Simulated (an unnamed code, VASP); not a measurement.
# Cross-check of BeInH3 between VASP and the unnamed code, part 2 of 2

Aim: how closely do two programs agree when they are given the same cell, functional and k mesh? The cell is generated by rule, not measured, and may not be a known phase. The cell is taken from a series of runs on this material, whose earlier steps may have relaxed, scaled, displaced or heated it; both programs get it as it stands.

VASP 6.6.1 and the unnamed code.

So far: The structure; VASP: zone-centre phonons, LDA.

## (2) VASP: zone-centre phonons, LDA (continued)

Level of this step: LDA; plane waves and PAW (In_d, Be, H); invented cell (VASP).

Numbers of over 12 decimals in the logs are rounded to 6 here.

From OUTCAR (step 2):

```text
ion  position               nearest neighbor table
   1  0.023  0.023  0.023-   3 2.12   4 2.12   5 2.12   2 2.60   2 3.07   2 3.07   2 3.07
   2  0.610  0.610  0.610-   3 1.46   4 1.46   5 1.46   1 2.60   1 3.07   1 3.07   1 3.07
   3  0.420  0.896  0.420-   2 1.46   1 2.12
   4  0.896  0.420  0.420-   2 1.46   1 2.12
   5  0.420  0.420  0.896-   2 1.46   1 2.12

  LATTYP: Found a trigonal (rhomboedric) cell.
 ALAT       =     3.6848048231
 COS(alpha) =    -0.0119347853

 Subroutine GETGRP returns: Found  6 space group operations
 (whereof  6 operations were pure point group operations)

The static configuration has the point symmetry C_3v.

 Found     85 irreducible k-points:

   k-points           NKPTS =     85   k-points in BZ     NKDIM =     85   number of bands    NBANDS=     15

   dimension x,y,z NGX =    30 NGY =   30 NGZ =   30
   dimension x,y,z NGXF=    60 NGYF=   60 NGZF=   60

   ENCUT  =  600.0 eV  44.10 Ry    6.64 a.u.   7.36  7.36  7.36*2*pi/ulx,y,z

   NELECT =      18.0000    total number of electrons

 k-points in reciprocal lattice and weights: Automatic mesh
   0.00000000  0.00000000  0.00000000       0.001
   0.11111111  0.00000000  0.00000000       0.008
   0.22222222  0.00000000  0.00000000       0.008
   0.33333333  0.00000000 -0.00000000       0.008
   0.44444444  0.00000000  0.00000000       0.008
   0.11111111  0.11111111  0.00000000       0.008
   0.22222222  0.11111111  0.00000000       0.016
   0.33333333  0.11111111 -0.00000000       0.016
   0.44444444  0.11111111  0.00000000       0.016
[...]
-0.44444444  0.33333333  0.33333333       0.008
[...]
POSITION                                       TOTAL-FORCE (eV/Angst)
 -----------------------------------------------------------------------------------
      0.00000      0.00000      0.14249         0.000000      0.000000      0.001001
      0.00000      0.00000      3.84524         0.000000     -0.000000     -0.002216
     -1.24948      0.72139      3.64741         0.000309     -0.000179      0.000405
      1.24948      0.72139      3.64741        -0.000309     -0.000179      0.000405
      0.00000     -1.44277      3.64741         0.000000      0.000357      0.000405
 -----------------------------------------------------------------------------------
    total drift:                                0.000000     -0.000000     -0.000223

 Eigenvectors and eigenvalues of the dynamical matrix
 ----------------------------------------------------

   1 f  =   45.638320 THz   286.754024 2PiTHz 1522.330502 cm-1   188.744842 meV
             X         Y         Z           dx          dy          dz
      0.000000  0.000000  0.142487     0.000000   -0.000000   -0.008445
      0.000000  0.000000  3.845244    -0.000000   -0.000000   -0.031990
     -1.249479  0.721387  3.647409     0.496819   -0.286838    0.062158
      1.249479  0.721387  3.647409    -0.496819   -0.286838    0.062158
      0.000000 -1.442775  3.647409    -0.000000    0.573677    0.062158

   2 f  =   43.954542 THz   276.174531 2PiTHz 1466.165693 cm-1   181.781296 meV
             X         Y         Z           dx          dy          dz
      0.000000  0.000000  0.142487     0.000000    0.002350   -0.000000
      0.000000  0.000000  3.845244     0.000000    0.317653   -0.000000
     -1.249479  0.721387  3.647409     0.368418   -0.114732    0.075845
      1.249479  0.721387  3.647409    -0.368418   -0.114732    0.075845
      0.000000 -1.442775  3.647409    -0.000000   -0.752851   -0.151691

   3 f  =   43.954542 THz   276.174531 2PiTHz 1466.165693 cm-1   181.781296 meV
             X         Y         Z           dx          dy          dz
      0.000000  0.000000  0.142487     0.002350    0.000000    0.000000
      0.000000  0.000000  3.845244     0.317653   -0.000000    0.000000
     -1.249479  0.721387  3.647409    -0.540145    0.368418   -0.131368
      1.249479  0.721387  3.647409    -0.540145   -0.368418    0.131368
      0.000000 -1.442775  3.647409     0.097974    0.000000    0.000000

   4 f  =   21.233275 THz   133.412603 2PiTHz  708.265824 cm-1    87.813731 meV
             X         Y         Z           dx          dy          dz
      0.000000  0.000000  0.142487     0.019115   -0.000000   -0.000000
      0.000000  0.000000  3.845244    -0.014866    0.000000   -0.000000
     -1.249479  0.721387  3.647409     0.033224   -0.152913   -0.669623
      1.249479  0.721387  3.647409     0.033224    0.152913    0.669622
      0.000000 -1.442775  3.647409    -0.231629   -0.000000    0.000001

   5 f  =   21.233275 THz   133.412603 2PiTHz  708.265824 cm-1    87.813731 meV
             X         Y         Z           dx          dy          dz
      0.000000  0.000000  0.142487    -0.000000   -0.019115   -0.000000
      0.000000  0.000000  3.845244     0.000000    0.014866    0.000000
     -1.249479  0.721387  3.647409     0.152913    0.143345   -0.386606
      1.249479  0.721387  3.647409    -0.152913    0.143344   -0.386608
      0.000000 -1.442775  3.647409     0.000000   -0.121508    0.773214

   6 f  =   19.205042 THz   120.668836 2PiTHz  640.611235 cm-1    79.425635 meV
             X         Y         Z           dx          dy          dz
      0.000000  0.000000  0.142487     0.000000    0.023419   -0.000000
      0.000000  0.000000  3.845244    -0.000001   -0.435237   -0.000000
     -1.249479  0.721387  3.647409     0.301106    0.532094    0.101925
      1.249479  0.721387  3.647409    -0.301105    0.532093    0.101925
      0.000000 -1.442775  3.647409     0.000001    0.010564   -0.203850

   7 f  =   19.205042 THz   120.668836 2PiTHz  640.611234 cm-1    79.425635 meV
             X         Y         Z           dx          dy          dz
      0.000000  0.000000  0.142487     0.023419   -0.000000    0.000000
      0.000000  0.000000  3.845244    -0.435237    0.000001    0.000000
     -1.249479  0.721387  3.647409     0.184407    0.301105   -0.176540
      1.249479  0.721387  3.647409     0.184407   -0.301106    0.176539
      0.000000 -1.442775  3.647409     0.705937   -0.000000    0.000000

   8 f  =   17.933209 THz   112.677673 2PiTHz  598.187450 cm-1    74.165758 meV
             X         Y         Z           dx          dy          dz
      0.000000  0.000000  0.142487    -0.000000    0.000000   -0.000000
      0.000000  0.000000  3.845244     0.000000   -0.000000    0.000000
     -1.249479  0.721387  3.647409     0.288675    0.500000   -0.000000
      1.249479  0.721387  3.647409     0.288675   -0.500000    0.000000
      0.000000 -1.442775  3.647409    -0.577350   -0.000000   -0.000000

   9 f  =   12.564074 THz    78.942407 2PiTHz  419.092406 cm-1    51.960813 meV
             X         Y         Z           dx          dy          dz
      0.000000  0.000000  0.142487     0.000000    0.000000    0.128982
      0.000000  0.000000  3.845244    -0.000000   -0.000000    0.105518
     -1.249479  0.721387  3.647409     0.055327   -0.031943   -0.565681
      1.249479  0.721387  3.647409    -0.055327   -0.031943   -0.565681
      0.000000 -1.442775  3.647409     0.000000    0.063886   -0.565681

  10 f  =    9.125964 THz    57.340122 2PiTHz  304.409388 cm-1    37.741937 meV
             X         Y         Z           dx          dy          dz
      0.000000  0.000000  0.142487     0.000000   -0.000000   -0.279466
      0.000000  0.000000  3.845244    -0.000000    0.000000    0.957465
     -1.249479  0.721387  3.647409     0.010503   -0.006064    0.039662
      1.249479  0.721387  3.647409    -0.010503   -0.006064    0.039662
      0.000000 -1.442775  3.647409    -0.000000    0.012128    0.039662

  11 f  =    3.848510 THz    24.180899 2PiTHz  128.372462 cm-1    15.916150 meV
             X         Y         Z           dx          dy          dz
      0.000000  0.000000  0.142487    -0.000031   -0.265239    0.000000
      0.000000  0.000000  3.845244     0.000096    0.809451   -0.000000
     -1.249479  0.721387  3.647409     0.014867    0.307009    0.032530
      1.249479  0.721387  3.647409    -0.014798    0.307005    0.032543
      0.000000 -1.442775  3.647409     0.000037    0.281316   -0.065073

  12 f  =    3.848510 THz    24.180899 2PiTHz  128.372462 cm-1    15.916150 meV
             X         Y         Z           dx          dy          dz
      0.000000  0.000000  0.142487    -0.265239    0.000031   -0.000000
      0.000000  0.000000  3.845244     0.809451   -0.000096    0.000000
     -1.249479  0.721387  3.647409     0.289878    0.014796   -0.056359
      1.249479  0.721387  3.647409     0.289882   -0.014869    0.056351
      0.000000 -1.442775  3.647409     0.315570   -0.000033    0.000008

  13 f/i=    0.002259 THz     0.014195 2PiTHz    0.075357 cm-1     0.009343 meV
             X         Y         Z           dx          dy          dz
      0.000000  0.000000  0.142487    -0.000000    0.000000    0.951415
      0.000000  0.000000  3.845244    -0.000000    0.000000    0.266654
     -1.249479  0.721387  3.647409    -0.000005    0.000003    0.088891
      1.249479  0.721387  3.647409     0.000005    0.000003    0.088891
      0.000000 -1.442775  3.647409    -0.000000   -0.000006    0.088891

  14 f/i=    0.169284 THz     1.063642 2PiTHz    5.646700 cm-1     0.700101 meV
             X         Y         Z           dx          dy          dz
      0.000000  0.000000  0.142487    -0.963705   -0.001395   -0.000000
      0.000000  0.000000  3.845244    -0.232880   -0.000337   -0.000000
     -1.249479  0.721387  3.647409    -0.075958    0.000992   -0.002380
      1.249479  0.721387  3.647409    -0.075961   -0.001208    0.002384
      0.000000 -1.442775  3.647409    -0.074054   -0.000111   -0.000004

  15 f/i=    0.169284 THz     1.063642 2PiTHz    5.646700 cm-1     0.700101 meV
             X         Y         Z           dx          dy          dz
      0.000000  0.000000  0.142487     0.001395   -0.963705    0.000000
      0.000000  0.000000  3.845244     0.000337   -0.232880   -0.000000
     -1.249479  0.721387  3.647409     0.001210   -0.074691    0.001379
      1.249479  0.721387  3.647409    -0.000990   -0.074688    0.001372
      0.000000 -1.442775  3.647409     0.000107   -0.076595   -0.002751

 ELASTIC MODULI CONTR FROM IONIC RELAXATION (kBar)
 Direction    XX          YY          ZZ          XY          YZ          ZX
 --------------------------------------------------------------------------------
 XX        -474.4122   -182.7028     99.6047      0.0000     51.2671      0.0000
 YY        -182.7028   -474.4122     99.6047      0.0000    -51.2671     -0.0000
 ZZ          99.6047     99.6047   -116.4657     -0.0000     -0.0000      0.0000
 XY          -0.0000      0.0000     -0.0000   -145.8547      0.0000     50.4627
 YZ          51.2671    -51.2671     -0.0000      0.0000    -61.3990      0.0000
 ZX           0.0000     -0.0000      0.0000     50.4627      0.0000    -53.4096
 --------------------------------------------------------------------------------
```

## (3) the unnamed code: zone-centre phonons, LDA

The unnamed code runs on its PAW soft_1 files.

The same cell, functional (in two slightly different forms), mesh and smearing now go to the unnamed code, which takes its cutoff from its data sets.

Input file input.yaml:

```yaml
crystal:
  lattice:
    - [2.6210527037, 1.5132654841, 2.1018793693]
    - [-2.6210527037, 1.5132654841, 2.1018793693]
    - [0.0, -3.0265309681, 2.1018793693]
  atoms:
    - { symbol: In, position: [0.0225968048, 0.0225968048, 0.0225968048] }
    - { symbol: Be, position: [0.6098104304, 0.6098104304, 0.6098104304] }
    - { symbol: H, position: [0.4195331098, 0.8962420983, 0.4195331098] }
    - { symbol: H, position: [0.8962420983, 0.4195331098, 0.4195331098] }
    - { symbol: H, position: [0.4195331098, 0.4195331098, 0.8962420983] }
kpoints:
  mp_grid: { grid: [9, 9, 9] }
hamiltonian:
  xc: lda
  pseudopotentials: { kind: paw, paw: { folder: soft_1 }, xc_functional: pbe }
scf:
  occupations: { method: methfessel_paxton, width: 0.2 }
output:
  eigenvalues: true
phonons:
  method: dfpt
```

Run with:

```sh
> dft run input.yaml --threads 4 --pin off --max-ram 16384MiB --backend cpu --events-out ev --progress --plain --runs-dir out
```

The program printed:

```text
Engine: dft, aarch64-unknown-linux-gnu
Pseudopotentials: kind: paw
Pseudopotential: In, paw, valence charge 13, recommended cutoff 420 eV (normal), soft_1/In.paw
Pseudopotential: Be, paw, valence charge 2, recommended cutoff 420 eV (normal), soft_1/Be.paw
Pseudopotential: H, paw, valence charge 1, recommended cutoff 420 eV (normal), soft_1/H.paw
Functional definition: SPW92
  exchange = slater_x
  correlation = pw_c
Crystal: 5 atoms, lattice volume = 50.021 Å³
Basis set: ecut = 420 eV, 979 PW (Γ), exchange–correlation on 50×50×50 points (8 copies of the dense FFT grid, shifted against one another)
Bands: 14, of which v1, the nominal top of the filled ones, is band 9 counted from 1 (8 counted from 0)
Symmetry: 6 space group operations
k-points: 365 of 729 (irreducible under 1 space group operation, time reversal used)
Non-local potential: In, projectors of the file, l = 0: 2, l = 1: 2, l = 2: 2, l = 3: 1
Non-local potential: Be, projectors of the file, l = 0: 2, l = 1: 2, l = 2: 1
Non-local potential: H, projectors of the file, l = 0: 2, l = 1: 1
PAW form: soft (Blöchl's): semilocal exchange-correlation on the pseudo side does not see the compensation charge
PAW frozen core: In, regenerated for the run's functional, and the local potential with it (the file was generated under x = pbe(κ = 0.804, μ = 0.219515), c = pbe(β = 0.066725))
PAW frozen core: Be, regenerated for the run's functional, and the local potential with it (the file was generated under x = pbe(κ = 0.804, μ = 0.219515), c = pbe(β = 0.066725))
PAW one-centre angular grid: In, 590 points (default); XC on 64 Gauss nodes
PAW one-centre angular grid: Be, 110 points (default); XC on 64 Gauss nodes
PAW one-centre angular grid: H, 110 points (default); XC on 64 Gauss nodes
Initial density: superposition of atomic densities (chi_scale 0.1, normalization cell, long waves kept (reshape's long-wave potential 0.00 eV rms))
Initial wavefunctions: pseudopotential atomic-orbital guess
Functional: x = slater, c = lda
SCF iter   1: F=—  HF=-5591.937290 eV  |F-HF|=—  |Δ(HF+E_count)|=         —  Δρ=6.88e-2  dr2=3.04e0  ethr=3.10e-3  ⟨swp⟩=5.0  Hψ=29755  notcnv=0
preconditioner: auto → none  [metal: Δε(μ)=0.063 eV  Ē_g=13.997 eV  σ=0.200 eV  W_gap=0.26  n_scr=6 (ndim 8)  ℏωp=22.3 eV  f_vac=0.000  D(μ)=0.31/eV (n_scr^D=0)  sad-step TF]
SCF iter   2: F=—  HF=-5591.168124 eV  |F-HF|=—  |Δ(HF+E_count)|=   7.69e-1  S|Δr|=    0.00e0  Δρ=3.75e-2  dr2=1.01e0  ethr=3.10e-3  ⟨swp⟩=3.0  Hψ=12800  notcnv=0  defer=292
SCF iter   3: F=—  HF=-5590.809861 eV  |F-HF|=—  |Δ(HF+E_count)|=   3.58e-1  S|Δr|=    0.00e0  Δρ=6.67e-3  dr2=1.90e-2  ethr=3.10e-3  ⟨swp⟩=2.3  Hψ=7858  notcnv=0  defer=292
SCF iter   4: F=—  HF=-5590.803883 eV  |F-HF|=—  |Δ(HF+E_count)|=   5.98e-3  S|Δr|=    0.00e0  Δρ=1.80e-3  dr2=7.75e-4  ethr=1.06e-4  ⟨swp⟩=2.1  Hψ=10027  notcnv=0  defer=283
SCF iter   5: F=—  HF=-5590.803871 eV  |F-HF|=—  |Δ(HF+E_count)|=   1.17e-5  S|Δr|=    0.00e0  Δρ=3.13e-4  dr2=9.31e-5  ethr=4.30e-6  ⟨swp⟩=2.0  Hψ=8107  notcnv=0  defer=283
SCF iter   6: F=—  HF=-5590.803841 eV  |F-HF|=—  |Δ(HF+E_count)|=   3.01e-5  S|Δr|=    0.00e0  Δρ=5.00e-5  dr2=1.17e-6  ethr=5.17e-7  ⟨swp⟩=3.0  Hψ=8128  notcnv=0  defer=283
SCF iter   7: F=—  HF=-5590.803841 eV  |F-HF|=—  |Δ(HF+E_count)|=   1.25e-7  S|Δr|=    0.00e0  Δρ=1.22e-5  dr2=6.36e-8  ethr=6.48e-9  ⟨swp⟩=2.6  Hψ=8300  notcnv=0  defer=283
SCF iter   8: F=—  HF=-5590.803841 eV  |F-HF|=—  |Δ(HF+E_count)|=   1.33e-8  S|Δr|=    0.00e0  Δρ=2.55e-6  dr2=4.23e-9  ethr=3.54e-10  ⟨swp⟩=2.1  Hψ=8087  notcnv=0  defer=283
SCF iter   9: F=—  HF=-5590.803841 eV  |F-HF|=—  |Δ(HF+E_count)|=   1.47e-9  S|Δr|=    0.00e0  Δρ=5.60e-7  dr2=2.78e-10  ethr=2.35e-11  ⟨swp⟩=2.1  Hψ=8049  notcnv=0  defer=283
SCF iter  10: F=-5590.803841 eV  HF=-5590.803841 eV  |F-HF|=1.82e-12  |Δ(HF+E_count)|=  1.01e-10  S|Δr|=    0.00e0  Δρ=6.80e-8  dr2=2.46e-12  ethr=1.00e-12  ⟨swp⟩=8.8  Hψ=28702  notcnv=0
SCF 1 converged in 10 iterations: F = -5590.803841 eV  dr2 = 2.46e-12
  greatest PAW one-centre occupation: 0.984 electrons in one spin orbital (limit 2), on the In atom at site 0 (counted from 0), in its partial waves of l = 2
DFPT response loops at Γ: preconditioner auto → Kerker (q_TF=auto, 2.301 Å⁻¹) (partly filled bands, converged f_vac=0.000); β = 1.00, the filter's whole step (`scf.mixing.beta` (0.50) is not read by the response loops under this deck's `scf.mixing.preconditioner`; to damp them name `kerker` or `kerker_dos`, under which they read `scf.mixing.beta`, and type it under 1.00, their step now; both keys bind the ground state too); Broyden in place of MSR1
SCF converged after 10 iterations
Stability not checked: this state was not tested for a lower state beside it, because cold or Methfessel-Paxton smearing, or corrected tetrahedra, fill the levels in a way that the test cannot read (fill_not_monotonic; see scf.lower_state_search)
Free energy (F): -5590.803841 eV
Harris-Foulkes:  -5590.803841 eV  (|F-HF|=1.82e-12)
Internal energy: -5590.802381 eV  (E = F + TS)
E sigma→0 (E₀):  -5590.803476 eV
Entropy (-TS):   -0.001460 eV (-0.292 meV/atom)
Fermi energy:    6.034654 eV
--- Per-component energies (eV) ---
  E_band       = -67.713949
  E_kinetic    = 276.210655
  E_local      = -1248.751703  (includes V_loc(G=0)·N_el)
  E_nonlocal   = 336.092570
  E_hartree    = 495.298180
  E_xc         = -188.628970
  E_vxc        = -145.521112  (∫ρ·V_xc dr)
  E_paw        = -4121.743164  (= ΣΔE_a)
  E_vpaw       = -276.338003  (= ΣTr[D̂ρ^β])
  E_aug_tail   = -0.002687  (compensation charges beyond the density's cutoff)
  E_ewald      = -1139.592086
  E_core_change = 0.314822  (= ΣΔE_core)
  E_smearing   = -0.001460  (= −TS)
  E_closure    = 0.000000  (closes the sum)
  Σ components = -5590.803841   (vs F -5590.803841, Δ=0.00e0)
--- Band table (eV; the first three rows and the last of 365) ---
  k-point 0: bands = [... 5 lower, -3.9491, 3.4928, 3.4928, 6.4545, 7.7815, 10.0440, 10.0440, 15.2962, ... 1 higher]
  k-point 1: bands = [... 5 lower, -3.8204, 3.0676, 3.5651, 6.1127, 8.1527, 10.1230, 10.6360, 14.4985, ... 1 higher]
  k-point 2: bands = [... 5 lower, -3.4338, 1.9446, 3.7586, 5.9791, 8.6237, 10.3132, 11.6320, 13.4126, ... 1 higher]
  k-point 364: bands = [... 5 lower, -1.7032, -0.3971, 3.8706, 5.6351, 8.6925, 9.2651, 11.5282, 13.5439, ... 1 higher]
--- Phonons (Γ-DFPT): 6 representative perturbations + reference, on 365 of 729 k-points (Σ response iterations 18) ---
  k mesh reduced under 1 symmetry operation, with k and −k counted as one. Each operation leaves every solved perturbation unchanged. A smaller set is not used because it would not reduce the number of displacements times k-points to solve
  ASR residual: 3.431e-5 → 0.000e0 eV/Å²; symmetrization residual: 1.356e-6 eV/Å²
  ASR residual per site (eV/Å²): 3.43e-5 3.21e-5 1.42e-5 1.42e-5 1.42e-5
  Γ frequencies (cm⁻¹): 0.00 0.00 0.00 107.56 107.56 303.70 414.83 589.68 627.86 627.86 704.50 704.50 1465.18 1465.18 1513.43
  non-analytic LO–TO correction: not included (Born effective charges unavailable; polar crystals: no LO–TO splitting at Γ)
```

Elapsed: 41 s, on 4 threads of Arm Neoverse V1, shared host; peak memory 0.99 GiB.

## (4) Comparison

Known differences besides the potentials themselves: the cutoff is 420 eV in the unnamed code and 600 eV in VASP; VASP's log shows a relativistic correction to its local exchange, the unnamed code's none. Total energies have different zeros and are not compared.

Both answers:

```
                    quantity  unnamed   VASP  difference
  optical mode 1 to 2 (cm⁻¹)   107.6   128.4    -16.21 %
       optical mode 3 (cm⁻¹)   303.7   304.4     -0.23 %
       optical mode 4 (cm⁻¹)   414.8   419.1     -1.02 %
       optical mode 5 (cm⁻¹)   589.7   598.2     -1.42 %
  optical mode 6 to 7 (cm⁻¹)   627.9   640.6     -1.99 %
  optical mode 8 to 9 (cm⁻¹)   704.5   708.3     -0.53 %
optical mode 10 to 11 (cm⁻¹)  1465.2  1466.2     -0.07 %
      optical mode 12 (cm⁻¹)  1513.4  1522.3     -0.58 %
```

Modes are paired by rising frequency, not by their patterns, so a pair may set unlike modes beside each other; they are those without the splitting of longitudinal modes.

## (5) What came out

```json
{"r.m.s. difference of the optical zone-centre modes, each program's sorted by frequency (zone-centre phonons, LDA)": "11 cm⁻¹", "difference in optical mode 1 to 2 (zone-centre phonons, LDA)": "-16.2 %"}
```

The r.m.s. difference of the optical zone-centre modes, each program's sorted by frequency is 11 cm⁻¹ (zone-centre phonons, LDA). Among the rows given in per cent, the largest difference of the zone-centre phonons, LDA pair is in optical mode 1 to 2, -16.2 %. What causes the difference of the zone-centre phonons, LDA pair stays open here. How closely two codes agree says nothing of how well the functional describes the real material.

[Lines on the potential files, build, host, timing and source positions are cut from VASP's logs without a mark.]

[Logs are printed without paths, hosts, clocks, repeated set-up lines and the standing remarks that a program may print on its own settings, such as how far it seeks lower states.]

[Hosts, paths, dates, database ids (printed as entryN), source tags and the programs' standing remarks are cut or masked in the printed files.]

[VASP runs that did not converge can be left out without a line of their own.]
